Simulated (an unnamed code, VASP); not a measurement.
# Si11B6O31 (amorphous 79SiO2-21B2O3 (mol %)): VASP beside the unnamed code, part 2 of 2

One calculation is typed for both programs; each brings its own data sets. How far apart do they land? Of the first pair: The structure shown is the start of the unnamed-code relaxation below; VASP solves that cell, so the two are compared at the walk's first step.

VASP 6.6.1 and the unnamed code.

So far: The structure; the unnamed code: relaxation, PBE; VASP: single point, PBE, start cell, pair 1.

## Step 3: VASP: single point, PBE, start cell, pair 1 (continued)

Level of this step: PBE; plane waves and PAW (Si, B, O) (VASP).

Numbers of over 12 decimals in the logs are rounded to 6 here.

OUTCAR, selected parts (step 3):

```text
  FREE ENERGIE OF THE ION-ELECTRON SYSTEM (eV)
  ---------------------------------------------------
  free  energy   TOTEN  =      -751.9286390539 eV

  energy  without entropy=     -751.9286390539  energy(sigma->0) =     -751.92863905
```

The run ends at a pressure of -4.69 GPa, with forces up to 3.0 eV/Å.

## Step 4: Comparison

Known differences besides the potentials themselves: the cutoff is 420 eV in the unnamed code and 520 eV in VASP (PREC = Accurate, projectors in real space). Total energies have different zeros and are not compared.

Forces on 8 of the 96 atoms, those with the largest forces and the largest differences (eV/Å; atoms numbered as in POSCAR):

```tsv
atom	unnamed code x, y, z	VASP x, y, z
Si1	1.331, 0.665, -0.745	1.297, 0.644, -0.743
Si11	-0.043, -1.314, 1.335	-0.057, -1.275, 1.305
Si14	-0.256, -2.081, 0.423	-0.239, -2.061, 0.412
Si21	0.359, 0.140, 0.484	0.334, 0.199, 0.477
Si22	-0.852, 1.006, -1.525	-0.826, 0.984, -1.489
B23	1.015, -2.408, 0.466	1.004, -2.365, 0.453
B26	-0.690, -1.044, 1.124	-0.669, -0.982, 1.111
B32	-2.907, 0.689, -0.087	-2.939, 0.623, -0.098
```

The forces differ by 16 meV/Å r.m.s., which is 2.8 % of the r.m.s. force of 0.574 eV/Å (both taken over all components).

## Step 5: unnamed code: relaxation, PBE

This run makes the geometry at which the two programs are then compared. The cell compared in this pair holds 1301.44 Å³, against 1376.74 Å³ for the pair before.

The structure compared here is the end of the unnamed-code relaxation.

This is the run of step 2 again, met here at its other cell.

## Step 6: VASP: single point, PBE, relaxed cell, pair 2

The same cell, functional, mesh and smearing now go to VASP, with its own data sets.

INCAR

```
SYSTEM = Si11B6O31
PREC = Accurate
ENCUT = 600
EDIFF = 1E-06
NELM = 120
ISMEAR = -1
SIGMA = 0.025
LREAL = Auto
ALGO = Normal
GGA = PE
NBANDS = 320
LORBIT = 11
LWAVE = .FALSE.
LCHARG = .FALSE.
ISIF = 2
LASPH = .TRUE.
GGA_COMPAT = .FALSE.
EFERMI = MIDGAP
NCORE = 2
```

POSCAR

```
Si11B6O31
1.0
   10.5540510000      0.1236360000     -0.3779520000
    0.1236360000     11.1193280000     -0.2552950000
   -0.3779520000     -0.2552950000     11.1105120000
Si B O
22 12 62
Direct
    0.7255900000      0.3361800000      0.8275800000
    0.3722500000      0.0383900000      0.6304300000
    0.1313500000      0.8916800000      0.5202900000
    0.5441900000      0.0601600000      0.0776700000
    0.7914600000      0.7045800000      0.2336700000
    0.2994900000      0.4239700000      0.5369700000
    0.4317100000      0.2945100000      0.7473500000
    0.1447600000      0.2276300000      0.3824500000
    0.8216900000      0.8353100000      0.8171100000
    0.8806500000      0.4186700000      0.6347100000
    0.9434500000      0.1702700000      0.9520900000
    0.2424300000      0.6018200000      0.1470300000
    0.8521200000      0.5227200000      0.0212200000
    0.3516300000      0.4085500000      0.9883900000
    0.6898000000      0.2595400000      0.3292100000
    0.8695300000      0.9650400000      0.5893500000
    0.0208300000      0.4371900000      0.2325600000
    0.2071100000      0.6690200000      0.6632400000
    0.9705100000      0.6157500000      0.8050000000
    0.8266300000      0.0699600000      0.1850400000
    0.6678600000      0.8725400000      0.3844700000
    0.2802300000      0.0660300000      0.1948900000
    0.8465400000      0.4666800000      0.4128800000
    0.9750600000      0.8703300000      0.2975000000
    0.0376300000      0.9358300000      0.9302100000
    0.5487400000      0.2988300000      0.0967000000
    0.9544300000      0.1882300000      0.5318500000
    0.1727200000      0.2344800000      0.0380000000
    0.4204300000      0.8106200000      0.7561500000
    0.5826800000      0.8725100000      0.9073700000
[... 60 atom lines left out ...]
    0.9577100000      0.3044500000      0.5765100000
    0.0747900000      0.8949300000      0.3802900000
    0.8029700000      0.1622000000      0.2997900000
    0.6850000000      0.0287400000      0.1356900000
    0.7533700000      0.3789700000      0.6943300000
    0.1311200000      0.5268600000      0.2010700000
```

KPOINTS

```
Automatic mesh
0
Gamma
1 1 1
0 0 0
```

PAW data sets: Si, B and O (PBE family, release 64).

On the command line:

```
$ mpirun -np 8 vasp_gam
```

What it wrote:

```text
[... set-up lines as in an earlier step ...]
 entering main loop
       N       E                     dE             d eps       ncg     rms          rms(c)
DAV:   1     0.491276477555E+04    0.49128E+04   -0.31684E+05   648   0.169E+03
DAV:   2    -0.412519527202E+03   -0.53253E+04   -0.51491E+04   792   0.395E+02
DAV:   3    -0.839835175930E+03   -0.42732E+03   -0.42427E+03   768   0.118E+02
DAV:   4    -0.848553147622E+03   -0.87180E+01   -0.86805E+01   768   0.181E+01
[...]
DAV:  17    -0.756923957133E+03   -0.49960E-06   -0.37915E-05   784   0.185E-02    0.102E-02
DAV:  18    -0.756923957172E+03   -0.38650E-07   -0.13849E-05   752   0.859E-03    0.828E-03
DAV:  19    -0.756923956579E+03    0.59296E-06   -0.29873E-06   664   0.431E-03
   1 F= -.75692396E+03 E0= -.75692396E+03  d E =0.000000E+00
```

Parts of OUTCAR (step 6):

```text
  Total       -1.2651430     -0.7405047     -1.1494458      0.2144408     -0.0124037     -0.1705999
  in kB       -1.5574924     -0.9116207     -1.4150599      0.2639939     -0.0152699     -0.2100222
  external PRESSURE =      -1.2947243 kB  Pullay stress =       0.0000000 kB

  FREE ENERGIE OF THE ION-ELECTRON SYSTEM (eV)
  ---------------------------------------------------
  free  energy   TOTEN  =      -756.9239565788 eV

  energy  without entropy=     -756.9239565788  energy(sigma->0) =     -756.92395658

[... 3 further parts left out ...]
[key lines of the parts left out:]
E-fermi :   2.5896
```

The run ends at a pressure of -0.13 GPa, with forces up to 0.090 eV/Å.

## Step 7: Comparison

What differs besides the data sets and the points named for the pairs above, as far as they apply: the cutoff is 420 eV in the unnamed code and 600 eV in VASP (PREC = Accurate, projectors in real space). Total energies have different zeros and are not compared.

The two programs side by side:

```tsv
quantity	unnamed code	VASP	difference
pressure (GPa)	-0.01	-0.13	+0.12
gap on the k mesh (eV)	5.422	5.417	+0.005
```

The largest component of a force difference here is 80 meV/Å. A gap on the mesh is an upper bound, since the band edges may lie between its points.

## Step 8: Outcome

```
r.m.s. force difference (single point, PBE, start cell, pair 1)   : 2.8 % of the r.m.s. force
r.m.s. force difference (single point, PBE, relaxed cell, pair 2) : 19 meV/Å
```

In words: The r.m.s. force difference is 19 meV/Å (single point, PBE, relaxed cell, pair 2), beyond the 12 meV/Å picked in this series as the mark of a large difference. What causes the difference of the single point, PBE, relaxed cell, pair 2 pair stays open here. How closely two codes agree says nothing of how well the functional describes the real material.

[Lines on the potential files, build, host, timing and source positions are cut from VASP's logs without a mark.]

[Logs are printed without paths, hosts, clocks, repeated set-up lines and the standing remarks that a program may print on its own settings, such as how far it seeks lower states.]

[Hosts, paths, dates, database ids (printed as entryN), source tags and the programs' standing remarks are cut or masked in the printed files.]

[VASP runs that did not converge can be left out without a line of their own.]
